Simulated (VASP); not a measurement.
Here is the system:

```
CELL_PARAMETERS angstrom
      2.82628     0.00000     0.00000
      0.00000     2.82628     0.00000
      0.00000     0.00000     3.55229
ATOMIC_POSITIONS crystal
  Cu 0.00000 0.00000 0.00000
  Au 0.50000 0.50000 0.50000
```

Computed with PBEsol GGA, VASP's PBE PAW potentials (set 64) (plane waves; VASP). Numerical set-up: 480 eV cut-off, 16×16×12 Γ-centred mesh, first-order Methfessel-Paxton smearing of 0.10 eV, potentials Cu Au.

Each row applies one change to this cell, which was relaxed at other settings and keeps the small stress of the first row; at a fixed cut-off the stress holds a Pulay part, so it need not integrate to ΔE exactly. Stress is in GPa, positive when the cell is compressed.

| change | ΔE (meV/atom) | σxx | σyy | σzz | largest shear component, with its sign (GPa) | largest force (eV/Å) |
|---|---|---|---|---|---|---|
| none | 0.0 | -0.01 | -0.01 | 0.57 | 0.00 | 0.000 |
| isotropic strain of +0.5 % | 1.1 | -2.49 | -2.49 | -1.87 | 0.00 | 0.000 |
| isotropic strain of -0.5 % | 2.3 | 2.63 | 2.63 | 3.15 | 0.00 | 0.000 |
| isotropic strain of +1.0 % | 5.4 | -4.76 | -4.76 | -4.10 | 0.00 | 0.000 |
| isotropic strain of -1.0 % | 8.2 | 5.57 | 5.57 | 6.02 | 0.00 | 0.000 |
| isotropic strain of +1.5 % | 12.6 | -6.84 | -6.84 | -6.13 | 0.00 | 0.000 |
| isotropic strain of -1.5 % | 18.1 | 8.78 | 8.78 | 9.14 | 0.00 | 0.000 |
| isotropic strain of +2.0 % | 22.7 | -8.73 | -8.73 | -7.98 | 0.00 | 0.000 |
| isotropic strain of -2.0 % | 32.2 | 12.29 | 12.29 | 12.54 | 0.00 | 0.000 |
| isotropic strain of +2.5 % | 35.3 | -10.49 | -10.49 | -9.69 | 0.00 | 0.000 |
| isotropic strain of -2.5 % | 50.7 | 16.12 | 16.12 | 16.20 | 0.00 | 0.000 |
| isotropic strain of +3.0 % | 50.4 | -12.09 | -12.09 | -11.24 | 0.00 | 0.000 |
| isotropic strain of -3.0 % | 74.0 | 20.37 | 20.37 | 20.25 | 0.00 | 0.000 |

Failed runs are left out, and for metals the shear rows, which the mesh's noise covers.

The compound is CuAu in the L1_0 structure.
